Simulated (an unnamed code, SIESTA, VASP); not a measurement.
Code comparison for PbO (P4/nmm, 4 atoms in the cell)

Self-consistent single point.

```
CELL_PARAMETERS angstrom
      3.98000     0.00000     0.00000
      0.00000     3.98000     0.00000
      0.00000     0.00000     5.02000
ATOMIC_POSITIONS crystal
  Pb 0.50000 0.00000 0.76500
  Pb 0.00000 0.50000 0.23500
  O  0.50000 0.50000 0.00000
  O  0.00000 0.00000 0.00000
```

Shared settings, as the unnamed code writes them: kpoints.mp_grid.grid = 6 6 5; magnetization.spin_orbit = true; scf.occupations.method = fermi_dirac; scf.occupations.width = 0.05 eV. Potentials and cutoffs stand in the table.

```json
[
 {"code": "VASP", "model": "PBE, spin-orbit coupling, VASP's PBE PAW potentials (set 64)", "pressure (GPa)": "2.06", "largest force (eV/Å)": "0.492", "gap on the mesh (eV)": "1.250", "cutoff": "400 eV"},
 {"code": "unnamed code", "model": "PBE with spin-orbit coupling, default PAW files", "pressure (GPa)": "4.11", "largest force (eV/Å)": "0.462", "gap on the mesh (eV)": "1.219", "cutoff": "default"},
 {"code": "SIESTA", "model": "GGA PBE with spin-orbit coupling, numerical atomic orbitals DZP, PseudoDojo PBE fully relativistic norm-conserving potentials (rewritten from UPF to PSML)", "pressure (GPa)": "–", "largest force (eV/Å)": "0.732", "gap on the mesh (eV)": "1.192", "cutoff": "grid 300 Ry"}
]
```

A dash marks a value that a program does not give, or that is left out as unsure.

Gaps are read on the mesh.

The spread over the programs that give each value: pressure within 2.05 GPa; largest force within 0.270 eV/Å; gap on the mesh within 0.058 eV.

SIESTA uses small atom-centred bases, whose incompleteness enters pressures, forces and empty levels differently from a plane-wave cutoff. The unnamed code's pressure is given at a fixed set of plane waves, as the other plane-wave codes print theirs; with its correction for the finite basis it is 4.42 GPa (the shift of 0.31 GPa shows how far the cutoff is from converged). In the force vectors, SIESTA (by 0.255) lies more than 0.08 eV/Å from the median of the plane-wave programs.

VASP's run is marked for a possible Pulay error in its stress at this cutoff; no cutoff test was made.

The starting cell has typed, rounded lattice constants, without a prior relaxation at this level.

Keys are those of the unnamed code.
